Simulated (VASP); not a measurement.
Output of a VASP run:

**OSZICAR**
```
       N       E                     dE             d eps       ncg     rms          rms(c)
DAV:   1    -0.283343091724E+02   -0.28334E+02   -0.26996E+04  2040   0.142E+03
DAV:   2    -0.618209454382E+03   -0.58988E+03   -0.55482E+03  2224   0.444E+02
DAV:   3    -0.671668688011E+03   -0.53459E+02   -0.52966E+02  2196   0.148E+02
DAV:   4    -0.672520081064E+03   -0.85139E+00   -0.85021E+00  2180   0.206E+01
DAV:   5    -0.599811609868E+02    0.61254E+03   -0.27923E+00  2172   0.181E+01    0.246E+01
DAV:   6    -0.545560451739E+02    0.54251E+01   -0.16451E+01  2456   0.305E+01    0.153E+01
DAV:   7    -0.549963271645E+02   -0.44028E+00   -0.28710E+00  2116   0.100E+01    0.123E+01
DAV:   8    -0.548731168793E+02    0.12321E+00   -0.19936E-01  2164   0.470E+00    0.718E+00
DAV:   9    -0.548480530345E+02    0.25064E-01   -0.10097E-01  2168   0.227E+00    0.391E+00
DAV:  10    -0.548380110621E+02    0.10042E-01   -0.33716E-03  2252   0.712E-01    0.231E+00
DAV:  11    -0.548347725509E+02    0.32385E-02   -0.25838E-03  2396   0.497E-01    0.143E+00
DAV:  12    -0.548335715086E+02    0.12010E-02   -0.10203E-03  2216   0.226E-01    0.866E-01
DAV:  13    -0.548332699560E+02    0.30155E-03   -0.22267E-04  2172   0.135E-01    0.523E-01
DAV:  14    -0.548331193783E+02    0.15058E-03   -0.68275E-05  2148   0.732E-02    0.306E-01
DAV:  15    -0.548330903184E+02    0.29060E-04   -0.24308E-05  2188   0.493E-02    0.187E-01
DAV:  16    -0.548330743607E+02    0.15958E-04   -0.78349E-06  2172   0.235E-02    0.111E-01
DAV:  17    -0.548330718726E+02    0.24881E-05   -0.31137E-06  1848   0.168E-02    0.679E-02
DAV:  18    -0.548330704834E+02    0.13893E-05   -0.11908E-06  1468   0.100E-02    0.400E-02
DAV:  19    -0.548330701996E+02    0.28375E-06   -0.56539E-07  1168   0.743E-03
   1 F= -.54833070E+02 E0= -.54833070E+02  d E =-.571783E-15  mag=    10.0009
```

OUTCAR:
```
------------------------ aborting loop because EDIFF is reached ----------------------------------------
  FORCE on cell =-STRESS in cart. coord.  units (eV):
  Direction    XX          YY          ZZ          XY          YZ          ZX
  --------------------------------------------------------------------------------------
  Total       -3.1498825     -3.1558703     -3.8654883      0.1149964      0.1024973     -0.1643276
  in kB      -64.1973360    -64.3193736    -78.7820039      2.3437267      2.0889829     -3.3491380
  external PRESSURE =     -69.0995712 kB  Pullay stress =       0.0000000 kB
  volume of cell :       78.61
      direct lattice vectors                 reciprocal lattice vectors
     4.873060000  0.000000000  0.000000000     0.205209868  0.000000000  0.000000000
     0.000000000  4.873060000  0.000000000     0.000000000  0.205209868  0.000000000
     0.000000000  0.000000000  3.310430000     0.000000000  0.000000000  0.302075561
 POSITION                                       TOTAL-FORCE (eV/Angst)
 -----------------------------------------------------------------------------------
      2.42386      2.42697      1.67163         0.154824      0.010119     -0.133153
      0.00082      4.84702      3.27911         0.014081      0.282844      0.345383
      3.40412      3.39858      3.30887        -0.246694     -0.243245      0.067768
      1.46767      1.50536      3.30769         0.019246     -0.012575      0.086860
      3.93770      0.93553      1.64441        -0.206522      0.192786     -0.072538
      0.94847      3.94224      1.68523         0.265065     -0.229930     -0.294320
 -----------------------------------------------------------------------------------
    total drift:                                0.002782      0.009107     -0.001143
  FREE ENERGIE OF THE ION-ELECTRON SYSTEM (eV)
  ---------------------------------------------------
  free  energy   TOTEN  =       -54.8330701996 eV

  energy  without entropy=      -54.8330701996  energy(sigma->0) =      -54.83307020

  exchange ACFDT corr.  =         0.00000000  see jH, gK, PRB 81, 115126

 total charge

# of ion       s       p       d       tot
------------------------------------------
    1        0.153   6.138   4.941  11.232
    2        0.159   6.148   4.955  11.262
    3        1.766   4.423   0.000   6.189
    4        1.766   4.423   0.000   6.189
    5        1.766   4.422   0.000   6.188
    6        1.766   4.427   0.000   6.193
--------------------------------------------------
tot          7.376  29.981   9.896  47.254

 magnetization (x)

# of ion       s       p       d       tot
------------------------------------------
    1        0.014   0.011   4.614   4.639
    2        0.014   0.011   4.606   4.632
    3        0.008   0.080   0.000   0.089
    4        0.008   0.081   0.000   0.089
    5        0.008   0.080   0.000   0.088
    6        0.009   0.082   0.000   0.090
--------------------------------------------------
tot          0.061   0.345   9.221   9.626
```
(Selected blocks of OUTCAR.)

### POSCAR
```
MnF2
1
    4.8730600000     0.0000000000     0.0000000000
    0.0000000000     4.8730600000     0.0000000000
    0.0000000000     0.0000000000     3.3104300000
Mn F
2 4
Direct
  0.4974010000   0.4980390000   0.5049580000
  0.0001680000  -0.0053440000  -0.0094620000
  0.6985590000   0.6974220000  -0.0004720000
  0.3011810000   0.3089150000  -0.0008290000
  0.8080540000   0.1919810000   0.4967360000
  0.1946360000   0.8089870000   0.5090680000
```

### Question
Write an INCAR and KPOINTS that could have produced this output.

### Answer
One answer among several that fit: the input of the run itself, B3LYP hybrid, plane waves, VASP's PBE PAW potentials (set 64).

KPOINTS:
```
Automatic mesh
0
Gamma
3 3 3
0 0 0
```

### INCAR
```
SYSTEM = MnF2
PREC = Accurate; ENCUT = 400; LREAL = .FALSE.
LASPH = .TRUE.; ISYM = 3
EDIFF = 1E-6; NELM = 100; ALGO = Normal
LMAXMIX = 4
ISMEAR = 0; SIGMA = 0.05
GGA = B3; AGGAC = 0.81; AGGAX = 0.72
ALDAC = 0.19; LHFCALC = .TRUE.; AEXX = 0.2
HFRCUT = -1; PRECFOCK = Fast
ISPIN = 2
ISIF = 2
LWAVE = .FALSE.; LCHARG = .FALSE.; LORBIT = 11
```

POTCAR, in this order: Mn_pv F (PBE.64 set). Program: vasp_std. The INCAR's line for the spin-polarised start is left out here.

At this cut-off the stress carries a Pulay error, which pulls relaxed volumes low.  The run has a spin-polarised start. It ends ferromagnetic, whereas real MnF2 orders antiferromagnetically. Other spin orders were not tried in this run.

The structure comes from a computed database's MnF2 entry; how it stands against other phases isn't given here. The cell was not relaxed at this level, atoms are displaced from their ideal sites. The k-mesh is coarse (spacing up to 0.63 per Å, 2π included), so the numbers may not be converged in it. The run is one of a series of settings (AEXX = 0.2, AGGAC = 0.81, AGGAX = 0.72, ALDAC = 0.19, GGA = B3, HFRCUT = -1, ISYM = 3, LDAU removed, LDAUJ removed, LDAUL removed, LDAUTYPE removed, LDAUU removed, LHFCALC = .TRUE., PRECFOCK = Fast, KPOINTS 3×3×3 Γ-centred mesh, POTCAR Mn_pv F (PBE.64 set) against the base run), some of them coarse on purpose.
